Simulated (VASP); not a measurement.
# Nb(111): what the settings do to the level below the vacuum, part 2 of 5

Wanted: the error that each setting leaves in the work function or ionisation potential of Nb(111).

VASP 6.6.1, plane waves and PAW; the level of theory is named at each step.

So far, highest filled level below the vacuum (eV): step 2 (the base run) 3.37.

## (3) Another mesh, mesh points along a 3, k-mesh 3×3×1

Level of this step: PBE; plane waves and PAW (Nb_pv) (VASP).

The mesh decides how well the Fermi level or the band edge is found.

Contents of INCAR:

```
SYSTEM = Nb
PREC = Normal
ENCUT = 350
EDIFF = 1E-06
NELM = 120
ISMEAR = 1
SIGMA = 0.1
LREAL = .FALSE.
ALGO = Normal
GGA = PE
NBANDS = 75
LORBIT = 11
LWAVE = .FALSE.
LCHARG = .FALSE.
NCORE = 4
IDIPOL = 3
LDIPOL = .TRUE.
DIPOL = 0.5 0.5 0.5
LVHAR = .TRUE.
LVACPOTAV = .TRUE.
```

Contents of POSCAR:

```
Nb
1.0
    4.6669047558      0.0000000000      0.0000000000
    2.3334523779      4.0416580756      0.0000000000
    0.0000000000      0.0000000000     27.5262794416
Nb
11
Direct
    0.6666666667      0.6666666667      0.3269602788
    0.0000000000      0.0000000000      0.3615682230
    0.3333333333      0.3333333333      0.3961761673
    0.6666666667      0.6666666667      0.4307841115
    0.0000000000      0.0000000000      0.4653920558
    0.3333333333      0.3333333333      0.5000000000
    0.6666666667      0.6666666667      0.5346079442
    0.0000000000      0.0000000000      0.5692158885
    0.3333333333      0.3333333333      0.6038238327
    0.6666666667      0.6666666667      0.6384317770
    0.0000000000      0.0000000000      0.6730397212
```

Contents of KPOINTS:

```
Automatic mesh
0
Gamma
3 3 1
0 0 0
```

The projector-augmented-wave data sets are Nb_pv (PBE family, release 64).

The run is started by

```
mpirun -np 4 vasp_std
```

Log:

```text
[banner, memory and clock lines left out]
running    4 mpi-ranks, on    1 nodes
 distrk:  each k-point on    4 cores,    1 groups
 distr:  one band on    4 cores,    1 groups

 POSCAR found type information on POSCAR Nb
 POSCAR found :  1 types and      11 ions
 LDA part: xc-table for (Slater+PW92), standard interpolation
 POSCAR, INCAR and KPOINTS ok, starting setup
 FFT: planning ... GRIDC
 FFT: planning ... GRID_SOFT
 FFT: planning ... GRID
 WAVECAR not read
 entering main loop
       N       E                     dE             d eps       ncg     rms          rms(c)
DAV:   1     0.119030450541E+04    0.11903E+04   -0.53407E+04   602   0.111E+03
DAV:   2    -0.171710086552E+02   -0.12075E+04   -0.11691E+04   483   0.618E+02
DAV:   3    -0.110546155562E+03   -0.93375E+02   -0.88436E+02   700   0.141E+02
DAV:   4    -0.117377858759E+03   -0.68317E+01   -0.65914E+01   668   0.398E+01
DAV:   5    -0.117841632377E+03   -0.46377E+00   -0.45829E+00   756   0.850E+00    0.543E+01
DAV:   6    -0.153220010954E+03   -0.35378E+02   -0.27055E+02   708   0.768E+01    0.353E+01
DAV:   7    -0.148736878406E+03    0.44831E+01   -0.73003E+02   708   0.104E+02    0.229E+01
DAV:   8    -0.111405091536E+03    0.37332E+02   -0.16844E+02   740   0.511E+01    0.200E+01
DAV:   9    -0.109216072859E+03    0.21890E+01   -0.19362E+01   668   0.247E+01    0.162E+01
DAV:  10    -0.106856429387E+03    0.23596E+01   -0.58229E+00   724   0.904E+00    0.120E+01
DAV:  11    -0.106476682224E+03    0.37975E+00   -0.44520E-01   668   0.461E+00    0.106E+01
DAV:  12    -0.106193460535E+03    0.28322E+00   -0.13620E-01   700   0.224E+00    0.935E+00
DAV:  13    -0.105342549611E+03    0.85091E+00   -0.58397E-01   700   0.444E+00    0.613E+00
DAV:  14    -0.104915547767E+03    0.42700E+00   -0.74925E-01   676   0.420E+00    0.201E+00
DAV:  15    -0.104922367172E+03   -0.68194E-02   -0.93158E-02   660   0.190E+00    0.160E+00
DAV:  16    -0.104905356093E+03    0.17011E-01   -0.15790E-02   676   0.678E-01    0.105E+00
DAV:  17    -0.104895616533E+03    0.97396E-02   -0.39196E-02   692   0.120E+00    0.301E-01
DAV:  18    -0.104899681455E+03   -0.40649E-02   -0.19258E-02   700   0.768E-01    0.388E-01
DAV:  19    -0.104896471308E+03    0.32101E-02   -0.61545E-03   676   0.442E-01    0.167E-01
DAV:  20    -0.104896672865E+03   -0.20156E-03   -0.10396E-03   620   0.197E-01    0.124E-01
DAV:  21    -0.104896822786E+03   -0.14992E-03   -0.87122E-04   676   0.130E-01    0.615E-02
DAV:  22    -0.104897162617E+03   -0.33983E-03   -0.21304E-04   700   0.817E-02    0.483E-02
DAV:  23    -0.104897739626E+03   -0.57701E-03   -0.84542E-04   636   0.153E-01    0.747E-02
DAV:  24    -0.104897741481E+03   -0.18547E-05   -0.31300E-04   644   0.941E-02    0.191E-02
DAV:  25    -0.104897987685E+03   -0.24620E-03   -0.80857E-05   612   0.409E-02    0.142E-02
DAV:  26    -0.104898075834E+03   -0.88149E-04   -0.17744E-05   556   0.280E-02    0.130E-02
DAV:  27    -0.104898099985E+03   -0.24151E-04   -0.30210E-06   404   0.105E-02    0.134E-02
DAV:  28    -0.104898148753E+03   -0.48768E-04   -0.67079E-06   444   0.140E-02    0.692E-03
DAV:  29    -0.104898167449E+03   -0.18697E-04   -0.17994E-06   412   0.635E-03    0.408E-03
DAV:  30    -0.104898183291E+03   -0.15841E-04   -0.18737E-06   396   0.486E-03    0.354E-03
DAV:  31    -0.104898192268E+03   -0.89766E-05   -0.46790E-07   372   0.485E-03    0.205E-03
DAV:  32    -0.104898201573E+03   -0.93058E-05   -0.96584E-07   364   0.397E-03    0.231E-03
DAV:  33    -0.104898206050E+03   -0.44766E-05   -0.63619E-07   364   0.413E-03    0.344E-03
DAV:  34    -0.104898208838E+03   -0.27885E-05   -0.25404E-07   332   0.396E-03    0.270E-03
DAV:  35    -0.104898212385E+03   -0.35460E-05   -0.18519E-07   332   0.202E-03    0.219E-03
DAV:  36    -0.104898214007E+03   -0.16230E-05   -0.86512E-08   340   0.185E-03    0.163E-03
DAV:  37    -0.104898217750E+03   -0.37421E-05   -0.28493E-07   340   0.231E-03    0.128E-03
DAV:  38    -0.104898220163E+03   -0.24135E-05   -0.22406E-07   356   0.191E-03    0.103E-03
DAV:  39    -0.104898220247E+03   -0.84181E-07   -0.82346E-08   324   0.155E-03
 [... a notice as in an earlier step ...]

   1 F= -.10489822E+03 E0= -.10488991E+03  d E =-.249352E-01
```

It took 21 s on 4 MPI ranks of Intel Xeon 6975P-C (Granite Rapids), shared host; peak memory 0.59 GiB; 76 s of CPU time.

OUTCAR, selected parts (step 3):

```text
 Found      3 irreducible k-points:

   k-points           NKPTS =      3   k-points in BZ     NKDIM =      3   number of bands    NBANDS=     75

   NELECT =     121.0000    total number of electrons

 E-fermi :   0.0198

 k-point     1 :       0.0000    0.0000    0.0000
  band No.  band energies     occupation
    ...
     58      -0.6032      2.00000
     59      -0.4512      2.00000
     60      -0.4512      2.00000
     61      -0.3255      2.00001
     62      -0.3255      2.00001
     63       0.0971      0.03461
     64       0.1004      0.01725
     65       0.1004      0.01725
     66       0.1419     -0.07091
     67       1.0406     -0.00000
    ...

 k-point     2 :       0.3333    0.0000    0.0000
  band No.  band energies     occupation
    ...
     56      -0.4152      2.00000
     57      -0.3778      2.00000
     58      -0.3370      2.00001
     59      -0.2773      2.00022
     60      -0.0282      1.71859
     61       0.2135     -0.01952
     62       0.2271     -0.01258
     63       0.4736     -0.00000
     64       0.5652     -0.00000
     65       0.6577     -0.00000
    ...

  Total       -5.7052992     -5.7052992     -6.4841201     -0.0000000     -0.0000000      0.0000000
  in kB      -17.6056873    -17.6056873    -20.0090104     -0.0000000     -0.0000000      0.0000000
  external PRESSURE =     -18.4067950 kB  Pullay stress =       0.0000000 kB

 POSITION                                       TOTAL-FORCE (eV/Angst)
 -----------------------------------------------------------------------------------
      4.66690      2.69444      9.00000         0.000000      0.000000      1.488620
      0.00000      0.00000      9.95263         0.000000      0.000000      0.052745
      2.33345      1.34722     10.90526        -0.000000      0.000000     -1.058163
      4.66690      2.69444     11.85788         0.000000     -0.000000     -0.344878
      0.00000      0.00000     12.81051         0.000000     -0.000000     -0.532246
      2.33345      1.34722     13.76314         0.000000     -0.000000     -0.000000
      4.66690      2.69444     14.71577        -0.000000     -0.000000      0.532246
      0.00000      0.00000     15.66840        -0.000000     -0.000000      0.344878
      2.33345      1.34722     16.62102         0.000000     -0.000000      1.058163
      4.66690      2.69444     17.57365        -0.000000     -0.000000     -0.052745
      0.00000      0.00000     18.52628        -0.000000     -0.000000     -1.488620
 -----------------------------------------------------------------------------------
    total drift:                               -0.000000     -0.000000     -0.000000

  FREE ENERGIE OF THE ION-ELECTRON SYSTEM (eV)
  ---------------------------------------------------
  free  energy   TOTEN  =      -104.8982202473 eV

  energy  without entropy=     -104.8732850816  energy(sigma->0) =     -104.88990853

 vacuum level on the upper side and lower side of the slab         3.225         3.225

 total charge
# of ion       s       p       d       tot
------------------------------------------
    1        0.376   6.087   3.038   9.501
    2        0.428   6.210   3.126   9.764
    3        0.412   6.281   3.032   9.725
    4        0.414   6.323   3.087   9.825
    5        0.424   6.304   3.113   9.841
    6        0.431   6.314   3.084   9.830
    7        0.424   6.304   3.113   9.841
    8        0.414   6.323   3.087   9.825
    9        0.412   6.281   3.032   9.725
   10        0.428   6.210   3.126   9.764
   11        0.376   6.087   3.038   9.501
--------------------------------------------------
tot          4.541  68.723  33.875 107.139

[... 8 parts as in an earlier step ...]

[... 3 further parts left out ...]
```

Numbers from this step:

| Quantity | Value |
| --- | --- |
| electronic cycles | 39 |
| free energy (TOTEN) | -104.8982 eV |
| energy at zero smearing | -104.8899 eV |
| Fermi energy | 0.0198 eV |
| vacuum levels | 3.225, 3.225 eV |
| work functions of the upper and lower face | 3.205, 3.205 eV |
| highest filled level below the vacuum | 3.205 eV |

Force by atom:

| atom | x (eV/Å) | y (eV/Å) | z (eV/Å) | size |
| --- | --- | --- | --- | --- |
| Nb1 | 0.00 | 0.00 | 1.49 | 1.49 |
| Nb2 | 0.00 | 0.00 | 0.05 | 0.05 |
| Nb3 | 0.00 | 0.00 | -1.06 | 1.06 |
| Nb4 | 0.00 | 0.00 | -0.34 | 0.34 |
| Nb5 | 0.00 | 0.00 | -0.53 | 0.53 |
| Nb6 | 0.00 | 0.00 | 0.00 | 0.00 |
| Nb7 | 0.00 | 0.00 | 0.53 | 0.53 |
| Nb8 | 0.00 | 0.00 | 0.34 | 0.34 |
| Nb9 | 0.00 | 0.00 | 1.06 | 1.06 |
| Nb10 | 0.00 | 0.00 | -0.05 | 0.05 |
| Nb11 | 0.00 | 0.00 | -1.49 | 1.49 |

Against the base run its depth below the vacuum changes by -0.16 eV and the energy by -7.5 meV an atom.

## (4) Another mesh, mesh points along a 3, k-mesh 3×3×1 (run 2)

INCAR is that of step 3.

POSCAR is that of step 3.

KPOINTS is that of step 3.

The run is started by

```
mpirun -np 4 vasp_std
```

Log:

```text
[... set-up lines as in an earlier step ...]
 entering main loop
       N       E                     dE             d eps       ncg     rms          rms(c)
[... 39 cycles as in an earlier step ...]
 [... a notice as in an earlier step ...]

   1 F= -.10489822E+03 E0= -.10488991E+03  d E =-.249352E-01
```

Run time: 23 s. Hardware: 4 MPI ranks; peak memory 0.59 GiB; 83 s of CPU time.

Parts of OUTCAR (step 4):

```text
[... 6 parts as in an earlier step ...]

[... 1 further part left out ...]
[key lines of the parts left out:]
E-fermi :   0.0198
```

Against the base run its depth below the vacuum changes by -0.16 eV and the energy by -7.5 meV an atom.

## (5) Another mesh, mesh points along a 9, k-mesh 9×9×1

INCAR, as its differences from that of step 4:

```diff
@@ -14,3 +14,3 @@
 LCHARG = .FALSE.
-NCORE = 4
+KPAR = 4
 IDIPOL = 3
```

POSCAR is that of step 4.

Contents of KPOINTS:

```
Automatic mesh
0
Gamma
9 9 1
0 0 0
```

The run is started by

```
mpirun -np 4 vasp_std
```

Log:

```text
[... set-up lines as in an earlier step ...]
 entering main loop
       N       E                     dE             d eps       ncg     rms          rms(c)
DAV:   1     0.119351815521E+04    0.11935E+04   -0.53315E+04  2360   0.111E+03
DAV:   2    -0.187482153702E+02   -0.12123E+04   -0.11715E+04  1961   0.620E+02
DAV:   3    -0.110924383230E+03   -0.92176E+02   -0.87555E+02  2864   0.140E+02
DAV:   4    -0.117650748915E+03   -0.67264E+01   -0.64955E+01  2672   0.383E+01
[...]
DAV:  36    -0.104832706513E+03   -0.23292E-05   -0.20015E-07  1392   0.186E-03    0.132E-03
DAV:  37    -0.104832707531E+03   -0.10179E-05   -0.11055E-07  1344   0.180E-03    0.122E-03
DAV:  38    -0.104832707912E+03   -0.38097E-06   -0.83829E-08  1208   0.118E-03
 [... a notice as in an earlier step ...]

   1 F= -.10483271E+03 E0= -.10483366E+03  d E =0.284504E-02
```

Elapsed: 77 s, on 4 MPI ranks; peak memory 1.4 GiB; 5 min of CPU time.

Parts of OUTCAR (step 5):

```text
  Total       -5.8030037     -5.8030037     -6.0414824      0.0000000      0.0000000      0.0000000
  in kB      -17.9071887    -17.9071887    -18.6430976      0.0000000      0.0000000      0.0000000
  external PRESSURE =     -18.1524916 kB  Pullay stress =       0.0000000 kB

 POSITION                                       TOTAL-FORCE (eV/Angst)
 -----------------------------------------------------------------------------------
      4.66690      2.69444      9.00000        -0.000000     -0.000000      1.558250
      0.00000      0.00000      9.95263        -0.000000     -0.000000      0.049345
      2.33345      1.34722     10.90526         0.000000     -0.000000     -1.162839
      4.66690      2.69444     11.85788        -0.000000     -0.000000     -0.481691
      0.00000      0.00000     12.81051        -0.000000     -0.000000     -0.504808
      2.33345      1.34722     13.76314        -0.000000      0.000000      0.000000
      4.66690      2.69444     14.71577        -0.000000     -0.000000      0.504808
      0.00000      0.00000     15.66840         0.000000      0.000000      0.481691
      2.33345      1.34722     16.62102        -0.000000      0.000000      1.162839
      4.66690      2.69444     17.57365         0.000000      0.000000     -0.049345
      0.00000      0.00000     18.52628         0.000000     -0.000000     -1.558250
 -----------------------------------------------------------------------------------
    total drift:                               -0.000000     -0.000000     -0.000000

  FREE ENERGIE OF THE ION-ELECTRON SYSTEM (eV)
  ---------------------------------------------------
  free  energy   TOTEN  =      -104.8327079123 eV

  energy  without entropy=     -104.8355529567  energy(sigma->0) =     -104.83365626

[... 1 part as in an earlier step ...]

[... 2 further parts left out ...]
[key lines of the parts left out:]
E-fermi :  -0.1248
```

Against the base run its depth below the vacuum changes by +0.03 eV and the energy by -2.4 meV an atom.

## (6) The series together

Times are for 4 MPI ranks of Intel Xeon 6975P-C (Granite Rapids), shared host. The series side by side:

| no. | mesh points along a | highest filled level below the vacuum (eV) | energy at zero smearing less the lowest (eV) | time | memory (GiB) |
| --- | --- | --- | --- | --- | --- |
| 1 | 3 | 3.205 | 0 | 21 s | 0.59 |
| 2 | 3 | 3.205 | 0 | 23 s | 0.59 |
| 3 | 9 | 3.394 | 0.05625 | 77 s | 1.4 |

[end of part 2 of 5]

[Lines on the potential files, build, host, timing and source positions are cut from VASP's logs without a mark.]

[Logs are printed without paths, hosts, clocks, repeated set-up lines and the standing remarks that a program may print on its own settings, such as how far it seeks lower states.]

[Hosts, paths, dates, database ids (printed as entryN), source tags and the programs' standing remarks are cut or masked in the printed files.]

[In band tables of VASP the shares of atoms and orbitals are scaled to a sum of 1 inside the atoms' spheres.]

[Runs that stopped without an error message from VASP are left out.]
